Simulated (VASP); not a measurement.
Level of theory: PBEsol GGA, VASP's PBE PAW potentials (set 64) (plane waves; VASP).

VASP ran on this input.

File POSCAR:
```
MgH2
1.0
  4.8711942050   0.0000000000   0.0000000000
  0.0000000000   4.5961219344   0.0000000000
  0.0000000000   0.0000000000   4.7054373695
Mg H
4 8
Cartesian
  4.7154199237   3.3703723391   3.7174851567
  0.1557742813   1.2257495953   1.3647664719
  2.5913713838   3.3703723391   1.3647664719
  2.2798228212   1.2257495953   3.7174851567
  1.2164011420   2.5477927651   0.2048364385
  3.6547930630   2.0483291693   2.5575551232
  1.2191959605   2.5477927651   2.5575551232
  3.6519982445   2.0483291693   0.2048364385
  1.8953337993   0.4716823060   1.4343483072
  2.9758604057   4.1244396284   3.7870669920
  0.5402633032   0.4716823060   3.7870669920
  4.3309309018   4.1244396284   1.4343483072
```

### INCAR
```
# general
SYSTEM    =  MgH2
PREC      =  Accurate
ENCUT     =  400
LREAL     =  .FALSE.
LASPH     =  .TRUE.

# electronic loop
EDIFF     =  1E-7
NELM      =  100
ALGO      =  Normal

# smearing
ISMEAR    =  0
SIGMA     =  0.01

# functional
GGA       =  PS

# ions
ISIF      =  2

# output
LWAVE     =  .FALSE.
LCHARG    =  .FALSE.

# other
LCALCPOL  =  .TRUE.
DIPOL     =  0.123 0.137 0.151
```

**KPOINTS**
```
Automatic mesh
0
Gamma
5 6 5
0 0 0
```

POTCAR, in this order: Mg H (PBE.64 set). Program: vasp_std.

The resulting files:

OUTCAR:
```
 ion  position               nearest neighbor table
   1  0.968  0.733  0.790-  11 1.84  10 1.90   7 1.98   5 2.00   6 2.05   8 2.07   3 3.17   3 3.17
                             2 3.20   2 3.20   4 3.25   4 3.25   2 3.41   2 3.41   4 3.46   4 3.46
   2  0.032  0.267  0.290-  12 1.84   9 1.90   8 1.98   6 2.00   5 2.05   7 2.07   4 3.17   4 3.17
                             1 3.20   1 3.20   3 3.25   3 3.25   1 3.41   1 3.41   3 3.46   3 3.46
   3  0.532  0.733  0.290-   9 1.84  12 1.90   5 1.98   7 2.00   8 2.05   6 2.07   1 3.17   1 3.17
                             4 3.20   4 3.20   2 3.25   2 3.25   4 3.41   4 3.41   2 3.46   2 3.46
   4  0.468  0.267  0.790-  10 1.84  11 1.90   6 1.98   8 2.00   7 2.05   5 2.07   2 3.17   2 3.17
                             3 3.20   3 3.20   1 3.25   1 3.25   3 3.41   3 3.41   1 3.46   1 3.46
   5  0.250  0.554  0.044-   3 1.98   1 2.00   2 2.05   4 2.07
   6  0.750  0.446  0.544-   4 1.98   2 2.00   1 2.05   3 2.07
   7  0.250  0.554  0.544-   1 1.98   3 2.00   4 2.05   2 2.07
   8  0.750  0.446  0.044-   2 1.98   4 2.00   3 2.05   1 2.07
   9  0.389  0.103  0.305-   3 1.84   2 1.90
  10  0.611  0.897  0.805-   4 1.84   1 1.90
  11  0.111  0.103  0.805-   1 1.84   4 1.90
  12  0.889  0.897  0.305-   2 1.84   3 1.90
  LATTYP: Found a simple orthorhombic cell.
 ALAT       =     4.5961219344
 B/A-ratio  =     1.0237842765
 C/A-ratio  =     1.0598487757
 Subroutine PRICEL returns:
 Original cell was already a primitive cell.
 Subroutine GETGRP returns: Found  4 space group operations
The static configuration has the point symmetry C_1 .
 The point group associated with its full space group is C_2v.
The dynamic configuration has the point symmetry C_1 .
 Subroutine INISYM returns: Found  4 space group operations
 Subroutine IBZKPT returns following result:
 Found     36 irreducible k-points:

 Following reciprocal coordinates:
            Coordinates               Weight
  0.000000  0.000000  0.000000      1.000000
  0.200000  0.000000  0.000000      2.000000
  0.400000  0.000000  0.000000      2.000000
  0.000000  0.166667  0.000000      2.000000
  0.200000  0.166667  0.000000      4.000000
  0.400000  0.166667  0.000000      4.000000
  0.000000  0.333333  0.000000      2.000000
  0.200000  0.333333  0.000000      4.000000
  0.400000  0.333333  0.000000      4.000000
  0.000000  0.500000  0.000000      1.000000
  0.200000  0.500000  0.000000      2.000000
  0.400000  0.500000  0.000000      2.000000
  0.000000  0.000000  0.200000      2.000000
  0.200000  0.000000  0.200000      4.000000
  0.400000  0.000000  0.200000      4.000000
  0.000000  0.166667  0.200000      4.000000
  0.200000  0.166667  0.200000      8.000000
  0.400000  0.166667  0.200000      8.000000
  0.000000  0.333333  0.200000      4.000000
  0.200000  0.333333  0.200000      8.000000
  0.400000  0.333333  0.200000      8.000000
  0.000000  0.500000  0.200000      2.000000
  0.200000  0.500000  0.200000      4.000000
  0.400000  0.500000  0.200000      4.000000
  0.000000  0.000000  0.400000      2.000000
  0.200000  0.000000  0.400000      4.000000
  0.400000  0.000000  0.400000      4.000000
  0.000000  0.166667  0.400000      4.000000
  0.200000  0.166667  0.400000      8.000000
  0.400000  0.166667  0.400000      8.000000
  0.000000  0.333333  0.400000      4.000000
  0.200000  0.333333  0.400000      8.000000
  0.400000  0.333333  0.400000      8.000000
  0.000000  0.500000  0.400000      2.000000
  0.200000  0.500000  0.400000      4.000000
  0.400000  0.500000  0.400000      4.000000
 Subroutine IBZKPT_HF returns following result:
   k-points           NKPTS =     36   k-points in BZ     NKDIM =     36   number of bands    NBANDS=     15
   number of dos      NEDOS =    301   number of ions     NIONS =     12
   total plane-waves  NPLWV =  30720
   dimension x,y,z NGX =    32 NGY =   30 NGZ =   32
   dimension x,y,z NGXF=    64 NGYF=   60 NGZF=   64
...
```

**OSZICAR**
```
       N       E                     dE             d eps       ncg     rms          rms(c)
DAV:   1     0.189787095529E+01    0.18979E+01   -0.47856E+03  1080   0.683E+02
DAV:   2    -0.352248296870E+02   -0.37123E+02   -0.34209E+02  1495   0.104E+02
DAV:   3    -0.372742459551E+02   -0.20494E+01   -0.20446E+01  1486   0.256E+01
DAV:   4    -0.372838310084E+02   -0.95851E-02   -0.95847E-02  1213   0.200E+00
DAV:   5    -0.372839231874E+02   -0.92179E-04   -0.92179E-04  1493   0.209E-01    0.835E+00
DAV:   6    -0.356809907492E+02    0.16029E+01   -0.90079E-01  1234   0.481E+00    0.432E+00
DAV:   7    -0.350853432276E+02    0.59565E+00   -0.12283E+00  1297   0.582E+00    0.637E-01
DAV:   8    -0.350890941728E+02   -0.37509E-02   -0.17391E-02  1241   0.834E-01    0.109E-01
DAV:   9    -0.350887378879E+02    0.35628E-03   -0.83524E-04  1381   0.161E-01    0.195E-02
DAV:  10    -0.350887413306E+02   -0.34427E-05   -0.19832E-05  1262   0.281E-02    0.728E-03
DAV:  11    -0.350887422911E+02   -0.96044E-06   -0.16043E-06  1360   0.748E-03    0.161E-03
DAV:  12    -0.350887422494E+02    0.41696E-07   -0.75229E-08   841   0.208E-03
   1 F= -.35088742E+02 E0= -.35088742E+02  d E =-.945965E-13
```

**OUTCAR**
```
------------------------ aborting loop because EDIFF is reached ----------------------------------------
  FORCE on cell =-STRESS in cart. coord.  units (eV):
  Direction    XX          YY          ZZ          XY          YZ          ZX
  --------------------------------------------------------------------------------------
  Total        0.6908367      0.2263800     -1.0081219      0.0000000      0.0000000      0.0000000
  in kB       10.5065232      3.4428788    -15.3319231      0.0000000      0.0000000      0.0000000
  external PRESSURE =      -0.4608404 kB  Pullay stress =       0.0000000 kB
  volume of cell :      105.35
      direct lattice vectors                 reciprocal lattice vectors
     4.871194205  0.000000000  0.000000000     0.205288469  0.000000000  0.000000000
     0.000000000  4.596121934  0.000000000     0.000000000  0.217574732  0.000000000
     0.000000000  0.000000000  4.705437370     0.000000000  0.000000000  0.212520096
 POSITION                                       TOTAL-FORCE (eV/Angst)
 -----------------------------------------------------------------------------------
      4.71542      3.37037      3.71749         0.044876     -0.257681     -0.036817
      0.15577      1.22575      1.36477        -0.044876      0.257681     -0.036817
      2.59137      3.37037      1.36477        -0.044876     -0.257681     -0.036817
      2.27982      1.22575      3.71749         0.044876      0.257681     -0.036817
      1.21640      2.54779      0.20484         0.001989     -0.027990      0.001821
      3.65479      2.04833      2.55756        -0.001989      0.027990      0.001821
      1.21920      2.54779      2.55756        -0.001989     -0.027990      0.001821
      3.65200      2.04833      0.20484         0.001989      0.027990      0.001821
      1.89533      0.47168      1.43435         0.065848      0.234230      0.034996
      2.97586      4.12444      3.78707        -0.065848     -0.234230      0.034996
      0.54026      0.47168      3.78707        -0.065848      0.234230      0.034996
      4.33093      4.12444      1.43435         0.065848     -0.234230      0.034996
 -----------------------------------------------------------------------------------
    total drift:                                0.000000      0.000000     -0.000042
  FREE ENERGIE OF THE ION-ELECTRON SYSTEM (eV)
  ---------------------------------------------------
  free  energy   TOTEN  =       -35.0887422494 eV

  energy  without entropy=      -35.0887422494  energy(sigma->0) =      -35.08874225

            Ionic dipole moment: p[ion]=(     5.02707    -0.88246    -3.30434 ) |e| Angst

 Total electronic dipole moment: p[elc]=(    -0.00000    -0.00000    -3.72883 ) |e| Angst
```
(Selected blocks of OUTCAR.)

The structure comes from a computed database's MgH2 entry (Pca2_1); how it stands against other phases isn't given here. It was relaxed first, and the atoms were then displaced part of the way along a path between the polar structure and a centrosymmetric one. This is therefore not the relaxed structure, and forces of up to 0.26 eV/Å remain.
